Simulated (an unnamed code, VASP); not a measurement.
# WS2 (armchair WS2 ribbon N=5 bare edges) in two plane-wave programs, part 2 of 3

Wanted: the spread between two codes on one cell, functional and k mesh. Of the first pair: The structure shown is the start of the unnamed-code relaxation below; VASP solves that cell, so the two are compared at the walk's first step.

VASP 6.6.1 and the unnamed code.

So far: The structure; the unnamed code: relaxation, PBE.

## Step 3: VASP: single point, PBE, start cell, pair 1

Level of this step: PBE, zero-moment start; plane waves and PAW (W, S) (VASP).

The same cell, functional, mesh and smearing now go to VASP, with its own data sets.

Lines of VASP's logs that name or quote its potential files are left out.

INCAR reads:

```
SYSTEM = WS2
PREC = Accurate
ENCUT = 520
EDIFF = 1E-06
NELM = 200
ISMEAR = -1
SIGMA = 0.05
LREAL = .FALSE.
ALGO = Normal
GGA = PE
NBANDS = 67
ISPIN = 2
MAGMOM = -0 0 -0 0 0 0 0 -0 -0 0 0 0 0 0 0
LASPH = .TRUE.
LMAXMIX = 4
LORBIT = 11
LWAVE = .FALSE.
LCHARG = .FALSE.
ISIF = 2
GGA_COMPAT = .FALSE.
KPAR = 4
```

POSCAR reads:

```
WS2
1.0
   13.3600000000      0.0000000000      0.0000000000
    0.0000000000     10.1400000000      0.0000000000
    0.0000000000      0.0000000000      5.5079220000
W S
5 10
Direct
    0.2619760479      0.5000000000      0.0000000000
    0.5000000000      0.5000000000      0.0000000000
    0.7380239521      0.5000000000      0.0000000000
    0.3809880240      0.5000000000      0.5000000000
    0.6190119760      0.5000000000      0.5000000000
    0.2619760479      0.6548323471      0.3333333333
    0.2619760479      0.3451676529      0.3333333333
    0.5000000000      0.6548323471      0.3333333333
    0.5000000000      0.3451676529      0.3333333333
    0.7380239521      0.6548323471      0.3333333333
    0.7380239521      0.3451676529      0.3333333333
    0.3809880240      0.6548323471      0.8333333333
    0.3809880240      0.3451676529      0.8333333333
    0.6190119760      0.6548323471      0.8333333333
    0.6190119760      0.3451676529      0.8333333333
```

KPOINTS reads:

```
Automatic mesh
0
Gamma
1 1 15
0 0 0
```

The projector-augmented-wave data sets are W and S (PBE family, release 64).

Launch:

```sh
mpirun -np 4 vasp_std
```

Numbers of over 12 decimals in the logs are rounded to 6 here.

Output:

```text
[banner, memory and clock lines left out]
running    4 mpi-ranks, on    1 nodes
 distrk:  each k-point on    1 cores,    4 groups
 distr:  one band on    1 cores,    1 groups

 POSCAR found type information on POSCAR W S
 POSCAR found :  2 types and      15 ions
 LDA part: xc-table for (Slater+PW92), standard interpolation
 POSCAR, INCAR and KPOINTS ok, starting setup
 FFT: planning ... GRIDC
 FFT: planning ... GRID_SOFT
 FFT: planning ... GRID
 WAVECAR not read
 entering main loop
       N       E                     dE             d eps       ncg     rms          rms(c)
DAV:   1     0.596212553589E+03    0.59621E+03   -0.32128E+04  2144   0.104E+03
DAV:   2    -0.291779404370E+02   -0.62539E+03   -0.59140E+03  3162   0.210E+02
DAV:   3    -0.117740335992E+03   -0.88562E+02   -0.87334E+02  2624   0.836E+01
DAV:   4    -0.120580530174E+03   -0.28402E+01   -0.28172E+01  2968   0.169E+01
DAV:   5    -0.120651632148E+03   -0.71102E-01   -0.70826E-01  2944   0.255E+00    0.549E+01
DAV:   6    -0.112274899744E+03    0.83767E+01   -0.38903E+01  3053   0.191E+01    0.270E+01
DAV:   7    -0.116280160850E+03   -0.40053E+01   -0.50103E+01  3207   0.285E+01    0.204E+01
DAV:   8    -0.109602586459E+03    0.66776E+01   -0.79631E+00  3000   0.132E+01    0.949E+00
DAV:   9    -0.108908295351E+03    0.69429E+00   -0.15393E+00  2509   0.559E+00    0.256E+00
DAV:  10    -0.108905400139E+03    0.28952E-02   -0.42074E-01  2688   0.200E+00    0.156E+00
DAV:  11    -0.108899452973E+03    0.59472E-02   -0.25618E-02  2872   0.588E-01    0.108E+00
DAV:  12    -0.108903330327E+03   -0.38774E-02   -0.15162E-02  2520   0.455E-01    0.612E-01
DAV:  13    -0.108899790951E+03    0.35394E-02   -0.68497E-03  2872   0.353E-01    0.242E-01
DAV:  14    -0.108899990142E+03   -0.19919E-03   -0.16618E-03  2672   0.140E-01    0.150E-01
[...]
DAV:  18    -0.108901301394E+03   -0.26703E-03   -0.74455E-05  2584   0.230E-02    0.210E-02
DAV:  19    -0.108901412118E+03   -0.11072E-03   -0.13865E-05  2896   0.127E-02    0.171E-02
DAV:  20    -0.108901476305E+03   -0.64186E-04   -0.84451E-06  2584   0.906E-03    0.115E-02
DAV:  21    -0.108901508913E+03   -0.32609E-04   -0.42614E-06  2632   0.679E-03    0.723E-03
DAV:  22    -0.108901524911E+03   -0.15998E-04   -0.12373E-06  2136   0.328E-03    0.605E-03
DAV:  23    -0.108901533929E+03   -0.90180E-05   -0.99364E-07  2109   0.222E-03    0.335E-03
DAV:  24    -0.108901537132E+03   -0.32035E-05   -0.42763E-07  2058   0.144E-03    0.210E-03
DAV:  25    -0.108901537542E+03   -0.40996E-06   -0.10321E-07  1766   0.764E-04
   1 F= -.10890154E+03 E0= -.10888390E+03  d E =-.352728E-01  mag=    -0.0000
```

Parts of OUTCAR (step 3):

```text
ion  position               nearest neighbor table
   1  0.262  0.500  0.000-  12 2.42  13 2.42   6 2.42   7 2.42   2 3.18   4 3.18   4 3.18
   2  0.500  0.500  0.000-  12 2.42  13 2.42  14 2.42  15 2.42   8 2.42   9 2.42   1 3.18   3 3.18
                             4 3.18   5 3.18   4 3.18   5 3.18
   3  0.738  0.500  0.000-  14 2.42  15 2.42  10 2.42  11 2.42   2 3.18   5 3.18   5 3.18
   4  0.381  0.500  0.500-   8 2.42   9 2.42   6 2.42   7 2.42  12 2.42  13 2.42   5 3.18   2 3.18
                             2 3.18   1 3.18   1 3.18
   5  0.619  0.500  0.500-   8 2.42   9 2.42  10 2.42  11 2.42  14 2.42  15 2.42   4 3.18   2 3.18
                             2 3.18   3 3.18   3 3.18
   6  0.262  0.655  0.333-   4 2.42   1 2.42
   7  0.262  0.345  0.333-   4 2.42   1 2.42
   8  0.500  0.655  0.333-   4 2.42   5 2.42   2 2.42
   9  0.500  0.345  0.333-   4 2.42   5 2.42   2 2.42
  10  0.738  0.655  0.333-   5 2.42   3 2.42
  11  0.738  0.345  0.333-   5 2.42   3 2.42
  12  0.381  0.655  0.833-   2 2.42   1 2.42   4 2.42
  13  0.381  0.345  0.833-   2 2.42   1 2.42   4 2.42
  14  0.619  0.655  0.833-   2 2.42   3 2.42   5 2.42
  15  0.619  0.345  0.833-   2 2.42   3 2.42   5 2.42

  LATTYP: Found a simple orthorhombic cell.
 ALAT       =     5.5079220000
 B/A-ratio  =     1.8409846763
 C/A-ratio  =     2.4255971671

 Subroutine GETGRP returns: Found  4 space group operations
 (whereof  4 operations were pure point group operations)

The static configuration has the point symmetry C_2v.

 Found      8 irreducible k-points:

   k-points           NKPTS =      8   k-points in BZ     NKDIM =      8   number of bands    NBANDS=     67

   dimension x,y,z NGX =   100 NGY =   80 NGZ =   42
   dimension x,y,z NGXF=   200 NGYF=  160 NGZF=   84

   ENCUT  =  520.0 eV  38.22 Ry    6.18 a.u.  24.84 18.85 10.24*2*pi/ulx,y,z

   NELECT =      90.0000    total number of electrons

 k-points in reciprocal lattice and weights: Automatic mesh
   0.00000000  0.00000000  0.00000000       0.067
   0.00000000  0.00000000  0.06666667       0.133
   0.00000000  0.00000000  0.13333333       0.133
   0.00000000  0.00000000  0.20000000       0.133
   0.00000000  0.00000000  0.26666667       0.133
   0.00000000  0.00000000  0.33333333       0.133
   0.00000000  0.00000000  0.40000000       0.133
   0.00000000  0.00000000  0.46666667       0.133

 average (electrostatic) potential at core
       1 -47.5242       2 -47.4560       3 -47.5242       4 -47.1377       5 -47.1377
       6 -92.1695       7 -92.1695       8 -92.8647       9 -92.8647      10 -92.1695
      11 -92.1695      12 -93.0691      13 -93.0691      14 -93.0691      15 -93.0691

 E-fermi :  -0.9452

 spin component 1
 k-point     1 :       0.0000    0.0000    0.0000
  band No.  band energies     occupation
    ...
     41      -1.8639      1.00000
     42      -1.6944      1.00000
     43      -1.4579      0.99996
     44      -1.2167      0.99563
     45      -0.9920      0.71824
     46      -0.8822      0.22091
     47      -0.7225      0.01149
     48      -0.4853      0.00010
     49      -0.4317      0.00003
     50      -0.0277      0.00000
    ...

 k-point     2 :       0.0000    0.0000    0.0667
  band No.  band energies     occupation
    ...
     41      -1.8711      1.00000
     42      -1.6953      1.00000
     43      -1.4522      0.99996
     44      -1.2029      0.99425
     45      -1.0179      0.81049
     46      -0.8571      0.14653
     47      -0.7596      0.02384
     48      -0.5001      0.00014
     49      -0.4370      0.00004
     50      -0.0219      0.00000
    ...

 k-point     3 :       0.0000    0.0000    0.1333
  band No.  band energies     occupation
    ...
     41      -1.8945      1.00000
     42      -1.7021      1.00000
     43      -1.4329      0.99994
     44      -1.2085      0.99486
     45      -1.0839      0.94122
     46      -0.7948      0.04708
     47      -0.7925      0.04502
     48      -0.5382      0.00029
     49      -0.4479      0.00005
     50      -0.0093      0.00000
    ...

 k-point     4 :       0.0000    0.0000    0.2000
  band No.  band energies     occupation
    ...
     41      -1.9322      1.00000
     42      -1.7219      1.00000
     43      -1.4002      0.99989
     44      -1.2796      0.99875
     45      -1.1697      0.98891
     46      -0.7470      0.01864
     47      -0.7066      0.00839
     48      -0.5840      0.00073
     49      -0.4544      0.00005
     50       0.0008      0.00000
    ...

 k-point     5 :       0.0000    0.0000    0.2667
  band No.  band energies     occupation
    ...
     41      -1.9764      1.00000
     42      -1.7552      1.00000
     43      -1.3638      0.99977
     44      -1.3613      0.99976
     45      -1.2568      0.99804
     46      -0.6555      0.00303
     47      -0.6198      0.00149
     48      -0.6172      0.00141
     49      -0.4511      0.00005
     50       0.0012      0.00000
    ...

 k-point     6 :       0.0000    0.0000    0.3333
  band No.  band energies     occupation
    ...
     41      -2.0221      1.00000
     42      -1.7930      1.00000
     43      -1.4105      0.99991
     44      -1.3370      0.99960
     45      -1.3306      0.99955
     46      -0.6338      0.00197
     47      -0.5641      0.00049
     48      -0.5388      0.00030
     49      -0.4416      0.00004
     50      -0.0114      0.00000
    ...

  Total       -4.3384847     -5.2702989    -14.9330543      0.0000000      0.0000000      0.0000000
  in kB       -9.3157207    -11.3165392    -32.0646891      0.0000000      0.0000000      0.0000000
  external PRESSURE =     -17.5656497 kB  Pullay stress =       0.0000000 kB

  energy-cutoff  :      520.00
  volume of cell :      746.16
      direct lattice vectors                 reciprocal lattice vectors
    13.360000000  0.000000000  0.000000000     0.074850299  0.000000000  0.000000000
     0.000000000 10.140000000  0.000000000     0.000000000  0.098619329  0.000000000
     0.000000000  0.000000000  5.507922000     0.000000000  0.000000000  0.181556674

 POSITION                                       TOTAL-FORCE (eV/Angst)
 -----------------------------------------------------------------------------------
      3.50000      5.07000      0.00000         2.561320      0.000000      2.090864
      6.68000      5.07000      0.00000         0.000000      0.000000     -0.302451
      9.86000      5.07000      0.00000        -2.561320     -0.000000      2.090864
      5.09000      5.07000      2.75396        -0.404124      0.000000      0.491178
      8.27000      5.07000      2.75396         0.404124      0.000000      0.491178
      3.50000      6.64000      1.83597        -0.573602     -0.686171     -1.078180
      3.50000      3.50000      1.83597        -0.573602      0.686171     -1.078180
      6.68000      6.64000      1.83597         0.000000     -0.014515     -0.015967
      6.68000      3.50000      1.83597         0.000000      0.014515     -0.015967
      9.86000      6.64000      1.83597         0.573602     -0.686171     -1.078180
      9.86000      3.50000      1.83597         0.573602      0.686171     -1.078180
      5.09000      6.64000      4.58993        -0.525948     -0.157550     -0.129245
      5.09000      3.50000      4.58993        -0.525948      0.157550     -0.129245
      8.27000      6.64000      4.58993         0.525948     -0.157550     -0.129245
      8.27000      3.50000      4.58993         0.525948      0.157550     -0.129245
 -----------------------------------------------------------------------------------
    total drift:                               -0.000000      0.000000     -0.000079

  FREE ENERGIE OF THE ION-ELECTRON SYSTEM (eV)
  ---------------------------------------------------
  free  energy   TOTEN  =      -108.9015375424 eV

  energy  without entropy=     -108.8662647213  energy(sigma->0) =     -108.88390113

 total charge
# of ion       s       p       d       tot
------------------------------------------
    1        0.525   0.440   4.035   5.000
    2        0.558   0.696   4.197   5.451
    3        0.525   0.440   4.035   5.000
    4        0.566   0.693   4.179   5.438
    5        0.566   0.693   4.179   5.438
    6        1.356   2.321   0.000   3.677
    7        1.356   2.321   0.000   3.677
    8        1.363   2.351   0.000   3.714
    9        1.363   2.351   0.000   3.714
   10        1.356   2.321   0.000   3.677
   11        1.356   2.321   0.000   3.677
   12        1.360   2.339   0.000   3.700
   13        1.360   2.339   0.000   3.700
   14        1.360   2.339   0.000   3.700
   15        1.360   2.339   0.000   3.700
--------------------------------------------------
tot         16.331  26.302  20.625  63.258

 magnetization (x)
# of ion       s       p       d       tot
------------------------------------------
    1       -0.000  -0.000  -0.000  -0.000
    2        0.000   0.000   0.000   0.000
    3       -0.000  -0.000  -0.000  -0.000
    4        0.000   0.000   0.000   0.000
    5        0.000   0.000   0.000   0.000
    6        0.000   0.000   0.000   0.000
    7        0.000   0.000   0.000   0.000
    8        0.000   0.000   0.000   0.000
    9        0.000   0.000   0.000   0.000
   10        0.000   0.000   0.000   0.000
   11        0.000   0.000   0.000   0.000
   12        0.000   0.000   0.000   0.000
   13        0.000   0.000   0.000   0.000
   14        0.000   0.000   0.000   0.000
   15        0.000   0.000   0.000   0.000
--------------------------------------------------
tot         -0.000   0.000  -0.000  -0.000

[... 5 further parts left out ...]
```

This run allows spin, but its moments start at zero, where symmetry between the spins tends to hold them, although W can carry a moment.

## Step 4: Side by side

Known differences besides the potentials themselves: the data sets hold 130 valence electrons in the unnamed code (on its default PAW (the set named soft_2) files) and 90 in VASP; the cutoff is 420 eV in the unnamed code and 520 eV in VASP. Total energies have different zeros and are not compared.

Forces on 8 of the 15 atoms, those with the largest forces and the largest differences (eV/Å; atoms numbered as in POSCAR):

```tsv
atom	unnamed code x, y, z	VASP x, y, z
W1	2.493, 0.000, 2.078	2.561, 0.000, 2.091
W3	-2.493, 0.000, 2.078	-2.561, 0.000, 2.091
W5	0.438, 0.000, 0.484	0.404, 0.000, 0.491
S6	-0.600, -0.635, -1.062	-0.574, -0.686, -1.078
S7	-0.600, 0.635, -1.062	-0.574, 0.686, -1.078
S10	0.600, -0.635, -1.062	0.574, -0.686, -1.078
S11	0.600, 0.635, -1.062	0.574, 0.686, -1.078
S15	0.523, 0.092, -0.137	0.526, 0.158, -0.129
```

The forces differ by 34 meV/Å r.m.s., which is 4.0 % of the r.m.s. force of 0.842 eV/Å (both taken over all components). Moments aren't recorded for both runs of this pair, so they may hold unlike magnetic states.

## Step 5: What the set-up changes

Further runs change the set-up of one program: the unnamed code's method, potentials or start, or VASP's data sets, cutoff or form of LDA. The table gives that difference for each run.

```tsv
run	r.m.s. force difference (meV/Å)
as above	34
VASP with the data sets W_sv and S and a cutoff of 400 eV	2.9
```

## Step 6: unnamed code: relaxation, PBE

This run makes the geometry at which the two programs are then compared. The cell compared in this pair holds 739.78 Å³, against 746.16 Å³ for the pair before.

The structure compared here is the end of the unnamed-code relaxation.

This is the run of step 2 again, met here at its other cell.

(Part 2 of 3 ends here.)

[Lines on the potential files, build, host, timing and source positions are cut from VASP's logs without a mark.]

[Logs are printed without paths, hosts, clocks, repeated set-up lines and the standing remarks that a program may print on its own settings, such as how far it seeks lower states.]

[Hosts, paths, dates, database ids (printed as entryN), source tags and the programs' standing remarks are cut or masked in the printed files.]

[VASP runs that did not converge can be left out without a line of their own.]
